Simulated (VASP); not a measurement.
Computed with PBEsol GGA, VASP's PBE PAW potentials (set 64) (plane waves; VASP 6.6.1).

A VASP calculation is set up with these files.

KPOINTS:
```
k-points along high-symmetry lines
10
Line-mode
Reciprocal
  0.000000   0.000000   0.000000 ! GAMMA
  0.000000   0.500000   0.000000 ! M

  0.000000   0.500000   0.000000 ! M
 -0.333333   0.666667   0.000000 ! K

 -0.333333   0.666667   0.000000 ! K
  0.000000   0.000000   0.000000 ! GAMMA

  0.000000   0.000000   0.000000 ! GAMMA
  0.000000   0.000000   0.500000 ! A

  0.000000   0.000000   0.500000 ! A
  0.000000   0.500000   0.500000 ! L

  0.000000   0.500000   0.500000 ! L
 -0.333333   0.666667   0.500000 ! H

 -0.333333   0.666667   0.500000 ! H
  0.000000   0.000000   0.500000 ! A

  0.000000   0.500000   0.500000 ! L
  0.000000   0.500000   0.000000 ! M

 -0.333333   0.666667   0.500000 ! H
 -0.333333   0.666667   0.000000 ! K
```

**POSCAR**
```
Ni3Sn
1
    2.6137493987    -4.5271472251     0.0000000000
    2.6137493987     4.5271472251    -0.0000000000
   -0.0000000000     0.0000000000     4.1915504585
Ni Sn
6 2
Direct
  0.8403553571   0.6807107143   0.2500000000
  0.1596446429   0.8403553571   0.7500000000
  0.3192892857   0.1596446429   0.2500000000
  0.1596446429   0.3192892857   0.7500000000
  0.8403553571   0.1596446429   0.2500000000
  0.6807107143   0.8403553571   0.7500000000
  0.3333330000   0.6666670000   0.2500000000
  0.6666670000   0.3333330000   0.7500000000
```

INCAR:
```
LMAXMIX = 4   # l cut-off of mixed one-centre charges
LASPH = .TRUE.   # aspherical one-centre terms
LWAVE = .FALSE.
ENCUT = 400
LREAL = .FALSE.
GGA = PS
ALGO = Normal
ISMEAR = 0
SYSTEM = Ni3Sn
SIGMA = 0.05   # width (eV)
EDIFF = 1E-7   # SCF stop (eV)
LORBIT = 11   # lm-projected
NELM = 100
PREC = Accurate
ICHARG = 11
LCHARG = .FALSE.
```

POTCAR, in this order: Ni Sn_d (PBE.64 set). Program: vasp_std. Read from the step before: CHGCAR.

The run wrote:

File OSZICAR:
```
       N       E                     dE             d eps       ncg     rms          rms(c)
DAV:   1     0.742183286707E+03    0.74218E+03   -0.34083E+04  9488   0.238E+03
DAV:   2     0.599352035294E+02   -0.68225E+03   -0.66538E+03  9364   0.558E+02
DAV:   3    -0.421782422326E+02   -0.10211E+03   -0.99347E+02  9476   0.208E+02
DAV:   4    -0.466252696745E+02   -0.44470E+01   -0.44255E+01 10072   0.486E+01
DAV:   5    -0.467392812658E+02   -0.11401E+00   -0.11397E+00 11724   0.695E+00
DAV:   6    -0.467454324986E+02   -0.61512E-02   -0.61511E-02 13468   0.130E+00
DAV:   7    -0.467455866093E+02   -0.15411E-03   -0.15411E-03 13512   0.196E-01
DAV:   8    -0.467455900999E+02   -0.34906E-05   -0.34896E-05 12580   0.279E-02
DAV:   9    -0.467455901986E+02   -0.98664E-07   -0.99032E-07  8852   0.482E-03
   1 F= -.46745590E+02 E0= -.46741159E+02  d E =-.886141E-02
```

File OUTCAR:
```
 val. band max:       10.8776396766   @ k =   0.0000   0.0000   0.2778

 cond. band min:      10.8947987872   @ k =  -0.0741   0.1481   0.5000



 k-point     1 :       0.0000    0.0000    0.0000
  band No.  band energies     occupation
      1     -10.2931      2.00000
      2     -10.2786      2.00000
      3     -10.2786      2.00000
      4     -10.2774      2.00000
      5     -10.2774      2.00000
      6     -10.2666      2.00000
      7     -10.2666      2.00000
      8     -10.2444      2.00000
      9     -10.2055      2.00000
     10     -10.2055      2.00000
     11      -0.7097      2.00000
     12       3.3838      2.00000
     13       6.5432      2.00000
     14       6.5432      2.00000
     15       6.7558      2.00000
     16       6.7558      2.00000
     17       6.8646      2.00000
     18       7.1862      2.00000
     19       7.3648      2.00000
     20       7.8860      2.00000
     21       7.8860      2.00000
     22       8.2099      2.00000
     23       8.2099      2.00000
     24       8.5097      2.00000
     25       8.5698      2.00000
     26       8.6153      2.00000
     27       8.8798      2.00000
     28       9.0688      2.00000
     29       9.0688      2.00000
     30       9.1184      2.00000
     31       9.1184      2.00000
     32       9.8014      2.00000
     33       9.8014      2.00000
     34       9.9039      2.00000
     35       9.9039      2.00000
     36       9.9963      2.00000
     37       9.9963      2.00000
     38      10.1439      2.00000
     39      10.1439      2.00000
     40      10.4315      2.00000
     41      10.6292      2.00000
     42      10.7589      1.99984
     43      10.7694      1.99950
     44      11.1351      0.00000
     45      11.2352      0.00000
     46      11.2352      0.00000
     47      12.0069      0.00000
     48      12.0069      0.00000
     49      13.6005      0.00000
     50      15.5962      0.00000
     51      17.1024      0.00000
     52      17.1025      0.00000
...
```

The density is held fixed in this step, so its total energy and stress have no physical meaning. Unless said otherwise, spin-orbit coupling is left out, though it shifts the bands of the heavy elements here.

The compound is Ni3Sn in the sg194 structure. It was relaxed first. The run is not spin-polarised, so no magnetic state was tried.
